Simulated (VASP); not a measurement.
VASP runs on CoSi$_{2}$ (fluorite) share one base input (PBE GGA, plane waves, VASP's PBE PAW potentials (set 64)) and change the settings named in each case.

File KPOINTS:
```
Automatic mesh
0
Gamma
9 9 9
0 0 0
```

**POSCAR**
```
CoSi2
1
    0.0000000000     2.6535740000     2.7119450000
    2.6229830000     0.0000000000     2.7119450000
    2.6229830000     2.6535740000     0.0000000000
Co Si
1 2
Direct
  0.0000000000   0.0000000000   0.0000000000
  0.2500000000   0.2500000000   0.2500000000
  0.7399360000   0.7600640000   0.7600640000
```

**INCAR**
```
ALGO=Normal
EDIFF=1E-6
ENCUT=400
GGA=PE
ISIF=2
ISMEAR=1
LASPH=.TRUE.
LCHARG=.FALSE.
LMAXMIX=4
LREAL=.FALSE.
LWAVE=.FALSE.
NELM=100
PREC=Accurate
SIGMA=0.1
SYSTEM=CoSi2
```

POTCAR, in this order: Co Si (PBE.64 set). Program: vasp_std.

```json
[
 {"change": "base run", "E(σ→0) (eV/atom)": "-6.4208", "pressure (GPa)": "3.60", "largest force (eV/Å)": "0.514", "−TS (eV)": "-0.0006", "irreducible k-points": "205"},
 {"change": "KPOINTS 2×2×2 Γ-centred mesh", "E(σ→0) (eV/atom)": "-6.2167", "pressure (GPa)": "-0.24", "largest force (eV/Å)": "0.540", "−TS (eV)": "-0.0056", "irreducible k-points": "6"},
 {"change": "KPOINTS 5×5×5 Γ-centred mesh", "E(σ→0) (eV/atom)": "-6.4140", "pressure (GPa)": "3.84", "largest force (eV/Å)": "0.401", "−TS (eV)": "-0.0014", "irreducible k-points": "39"},
 {"change": "KPOINTS 10×10×10 Γ-centred mesh", "E(σ→0) (eV/atom)": "-6.4227", "pressure (GPa)": "3.55", "largest force (eV/Å)": "0.521", "−TS (eV)": "0.0002", "irreducible k-points": "282"},
 {"change": "KPOINTS 11×11×11 Γ-centred mesh", "E(σ→0) (eV/atom)": "-6.4228", "pressure (GPa)": "3.50", "largest force (eV/Å)": "0.519", "−TS (eV)": "0.0000", "irreducible k-points": "366"},
 {"change": "KPOINTS 13×13×13 Γ-centred mesh", "E(σ→0) (eV/atom)": "-6.4216", "pressure (GPa)": "3.55", "largest force (eV/Å)": "0.495", "−TS (eV)": "-0.0003", "irreducible k-points": "595"},
 {"change": "KPOINTS 15×15×15 Γ-centred mesh", "E(σ→0) (eV/atom)": "-6.4226", "pressure (GPa)": "3.52", "largest force (eV/Å)": "0.504", "−TS (eV)": "0.0001", "irreducible k-points": "904"}
]
```

Left out are runs that ran out of time, are held back, or changed the cell or the kind of run, fixed moments of cells without a moment, rows past the twelfth, gaps on odd meshes, pressures of charged cells and columns that move by less than the noise.

The compound is CoSi2 in the fluorite structure. The cell was not relaxed at this level, it is distorted from the ideal structure. The run is not spin-polarised, so no magnetic state was tried. The electron count is odd and the run is not spin-polarised, which forces a metal.
